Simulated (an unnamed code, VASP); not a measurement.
# PtSe2 in two plane-wave programs, part 2 of 2

Aim: how closely do two programs agree when they are given the same cell, functional and k mesh? The cell is generated by rule, not measured, and may not be a known phase. The cell is taken from a series of runs on this material, whose earlier steps may have relaxed, scaled, displaced or heated it; both programs get it as it stands.

VASP 6.6.1 and the unnamed code.

So far. Step 2 (unnamed code: single point, LDA, pair 1): The run ends at a pressure of -0.10 GPa, with forces up to 0.29 eV/Å. Step 3 (VASP: single point, LDA, pair 1): The run ends at a pressure of 0.17 GPa, with forces up to 0.29 eV/Å.

The structure was built from a prototype and need not be the compound's stable phase.

### Step 5. The unnamed code: single point, LDA, pair 2

Level of this step: the unnamed code beside VASP: Kohn-Sham DFT, plane waves, LDA (unnamed code).

A single point takes one fixed geometry, so differences don't come from the geometry; what else differs is listed under the comparison.

The cell is taken from a series of runs on this material, whose earlier steps may have relaxed, scaled, displaced or heated it; both programs get it as it stands.

input.yaml reads:

```yaml
crystal:
  lattice:
    - [0.0, 0.0, 3.963005764]
    - [5.6340289577, 0.0, 0.0]
    - [0.0, 11.2680579154, 0.0]
  atoms:
    - { symbol: Pt, position: [0.0, 0.0, 0.0] }
    - { symbol: Pt, position: [0.0, 0.0, 0.5] }
    - { symbol: Pt, position: [0.5, 0.4921551221, 0.2535165822] }
    - { symbol: Pt, position: [0.5, 0.5078448779, 0.7464834178] }
    - { symbol: Se, position: [0.0, 0.3272044529, 0.146032917] }
    - { symbol: Se, position: [0.0, 0.2925383951, 0.663838507] }
    - { symbol: Se, position: [0.0, 0.7074616049, 0.336161493] }
    - { symbol: Se, position: [0.0, 0.6727955471, 0.853967083] }
    - { symbol: Se, position: [0.5, 0.8114653664, 0.0964960357] }
    - { symbol: Se, position: [0.5, 0.8082774815, 0.5936325404] }
    - { symbol: Se, position: [0.5, 0.1917225185, 0.4063674596] }
    - { symbol: Se, position: [0.5, 0.1885346336, 0.9035039643] }
kpoints:
  mp_grid: { grid: [10, 6, 4] }
hamiltonian:
  xc: lda
scf:
  occupations: { method: methfessel_paxton, width: 0.2 }
output:
  forces: true
  stress: true
  eigenvalues: true
```

The run is started by

```console
$ dft run input.yaml --threads 8 --pin off --max-ram 14336MiB --backend cpu --events-out ev --progress --plain --runs-dir out
```

Numbers of over 12 decimals in the logs are rounded to 6 here.

The log of the run:

```text
[...]
Crystal: 12 atoms, lattice volume = 251.590 Å³
Basis set: ecut = 420 eV, 4919 PW (Γ)
Bands: 120, of which v1, the nominal top of the filled ones, is band 100 counted from 1 (99 counted from 0)
Symmetry: 4 space group operations
[...]
k-points: 84 of 240
[...]
k-point 0: bands = [... 96 lower, 11.0649, 11.1995, 12.0086, 12.0937, 12.2743, 13.8227, 13.9151, 13.9240, ... 16 higher]
  k-point 1: bands = [... 96 lower, 11.0720, 11.4211, 11.6609, 12.1474, 12.2788, 13.3993, 13.8198, 14.0060, ... 16 higher]
  k-point 2: bands = [... 96 lower, 11.0626, 11.1030, 11.7354, 11.8915, 12.6627, 12.9186, 13.8871, 13.9940, ... 16 higher]
  k-point 83: bands = [... 96 lower, 11.1270, 11.1557, 11.2489, 11.2570, 11.6934, 11.8001, 11.8044, 11.9098, ... 16 higher]
[key lines of the parts left out:]
SCF converged after 9 iterations
Free energy (F): -92047.096781 eV
Fermi energy:    11.772552 eV
P = ⅓ Tr σ = -0.2634 GPa (-2.634 kbar)
```

Run time: 33 s. Hardware: 8 threads of Arm Neoverse N1, shared host; peak memory 2.4 GiB.

The run ends at a pressure of -0.26 GPa, with forces up to 0.44 eV/Å.

### Step 6. VASP: single point, LDA, pair 2

The same cell, functional (in two slightly different forms), mesh and smearing now go to VASP, with its own data sets.

INCAR reads:

```
SYSTEM = PtSe2
PREC = Accurate
ENCUT = 500
EDIFF = 1E-06
NELM = 120
ISMEAR = 1
SIGMA = 0.2
LREAL = .FALSE.
ALGO = Normal
GGA = PW92
NBANDS = 56
LASPH = .TRUE.
LORBIT = 11
LWAVE = .FALSE.
LCHARG = .FALSE.
ISIF = 2
GGA_COMPAT = .FALSE.
KPAR = 2
```

POSCAR reads:

```
PtSe2
1.0
    0.0000000000      0.0000000000      3.9630057640
    5.6340289577      0.0000000000      0.0000000000
    0.0000000000     11.2680579154      0.0000000000
Pt Se
4 8
Direct
    0.0000000000      0.0000000000      0.0000000000
    0.0000000000      0.0000000000      0.5000000000
    0.5000000000      0.4921551221      0.2535165822
    0.5000000000      0.5078448779      0.7464834178
    0.0000000000      0.3272044529      0.1460329170
    0.0000000000      0.2925383951      0.6638385070
    0.0000000000      0.7074616049      0.3361614930
    0.0000000000      0.6727955471      0.8539670830
    0.5000000000      0.8114653664      0.0964960357
    0.5000000000      0.8082774815      0.5936325404
    0.5000000000      0.1917225185      0.4063674596
    0.5000000000      0.1885346336      0.9035039643
```

KPOINTS reads:

```
Automatic mesh
0
Gamma
10 6 4
0 0 0
```

Potentials, in the order of the species: Pt and Se (LDA family, release 64).

The run is started by

```console
$ mpirun -np 2 vasp_std
```

The log of the run:

```text
[banner, memory and clock lines left out]
running    2 mpi-ranks, on    1 nodes
[...]
[... a notice as in an earlier step ...]

 LDA part: xc-table for (Slater(with rela. corr.)+PW92), standard interpolation
 POSCAR, INCAR and KPOINTS ok, starting setup
[...]
entering main loop
       N       E                     dE             d eps       ncg     rms          rms(c)
DAV:   1     0.507323460404E+03    0.50732E+03   -0.38964E+04  9416   0.136E+03
DAV:   2    -0.300639979001E+02   -0.53739E+03   -0.51811E+03 11080   0.262E+02
DAV:   3    -0.675019674737E+02   -0.37438E+02   -0.36236E+02 11144   0.663E+01
DAV:   4    -0.682835894282E+02   -0.78162E+00   -0.77761E+00 10968   0.102E+01
[...]
DAV:  15    -0.643558544655E+02    0.36608E-05   -0.10778E-05 10792   0.153E-02    0.168E-02
DAV:  16    -0.643558527082E+02    0.17573E-05   -0.47355E-06 10032   0.818E-03    0.538E-03
DAV:  17    -0.643558524972E+02    0.21104E-06   -0.95581E-07  5528   0.427E-03
   1 F= -.64355852E+02 E0= -.64350931E+02  d E =-.147637E-01
```

OUTCAR, selected parts (step 6):

```text
  Total        0.2909031      0.3857968     -0.6748845     -0.7727298      0.0000000      0.0000000
  in kB        1.8525333      2.4568374     -4.2978095     -4.9209100      0.0000000      0.0000000
  external PRESSURE =       0.0038537 kB  Pullay stress =       0.0000000 kB

 POSITION                                       TOTAL-FORCE (eV/Angst)
 -----------------------------------------------------------------------------------
      0.00000      0.00000      0.00000         0.000000     -0.000000      0.000000
      0.00000      5.63403      0.00000         0.000000     -0.000000      0.000000
      2.77282      2.85664      1.98150        -0.263022      0.186975      0.000000
      2.86121      8.41142      1.98150         0.263022     -0.186975      0.000000
      1.84348      1.64551      0.00000         0.361789     -0.240465     -0.000000
      1.64817      7.48017      0.00000        -0.226298      0.329433      0.000000
      3.98586      3.78789      0.00000         0.226298     -0.329433      0.000000
      3.79055      9.62255      0.00000        -0.361789      0.240465      0.000000
      4.57182      1.08732      1.98150        -0.003926      0.099859      0.000000
      4.55386      6.68909      1.98150        -0.045588     -0.081541      0.000000
      1.08017      4.57897      1.98150         0.045588      0.081541     -0.000000
      1.06221     10.18073      1.98150         0.003926     -0.099859      0.000000
 -----------------------------------------------------------------------------------
    total drift:                                0.000000     -0.000000      0.000000

  FREE ENERGIE OF THE ION-ELECTRON SYSTEM (eV)
  ---------------------------------------------------
  free  energy   TOTEN  =       -64.3558524972 eV

  energy  without entropy=      -64.3410888129  energy(sigma->0) =      -64.35093127

[... 2 parts as in an earlier step ...]

[... 1 further part left out ...]
[key lines of the parts left out:]
E-fermi :   5.5146
```

The run ends at a pressure of 0.00 GPa, with forces up to 0.43 eV/Å.

### Step 7. Side by side

What differs besides the data sets and the points named for the pairs above, as far as they apply: the data sets hold 200 valence electrons in the unnamed code (on its default PAW (the set named soft_2) files) and 88 in VASP. Total energies have different zeros and are not compared.

Compared:

| quantity | unnamed code | VASP | difference |
| --- | --- | --- | --- |
| pressure (GPa) | -0.26 | 0.00 | -0.26 |

Forces on 7 of the 12 atoms, those with the largest forces and the largest differences (eV/Å; atoms numbered as in POSCAR):

| atom | unnamed code x, y, z | VASP x, y, z |
| --- | --- | --- |
| Pt3 | -0.271, 0.195, 0.000 | -0.263, 0.187, 0.000 |
| Pt4 | 0.271, -0.195, 0.000 | 0.263, -0.187, 0.000 |
| Se5 | 0.368, -0.239, 0.000 | 0.362, -0.240, 0.000 |
| Se6 | -0.224, 0.336, 0.000 | -0.226, 0.329, 0.000 |
| Se7 | 0.224, -0.336, 0.000 | 0.226, -0.329, 0.000 |
| Se8 | -0.368, 0.239, 0.000 | -0.362, 0.240, 0.000 |
| Se12 | -0.002, -0.093, 0.000 | 0.004, -0.100, 0.000 |

The forces differ by 4.0 meV/Å r.m.s., which is 2.5 % of the r.m.s. force of 0.162 eV/Å (both taken over all components).

### Step 8. Results

* r.m.s. force difference (single point, LDA, pair 1): 3.5 meV/Å
* r.m.s. force difference (single point, LDA, pair 2): 4.0 meV/Å

**Reading.** The r.m.s. force difference is 4.0 meV/Å (single point, LDA, pair 2), within the 12 meV/Å picked in this series as the mark of a large difference. The data sets hold unlike numbers of valence electrons (200 in the unnamed code and 88 in VASP), so part of the differences may come from the potentials. How closely two codes agree says nothing of how well the functional describes the real material.

[Lines on the potential files, build, host, timing and source positions are cut from VASP's logs without a mark.]

[Logs are printed without paths, hosts, clocks, repeated set-up lines and the standing remarks that a program may print on its own settings, such as how far it seeks lower states.]

[Hosts, paths, dates, database ids (printed as entryN), source tags and the programs' standing remarks are cut or masked in the printed files.]

[VASP runs that did not converge can be left out without a line of their own.]
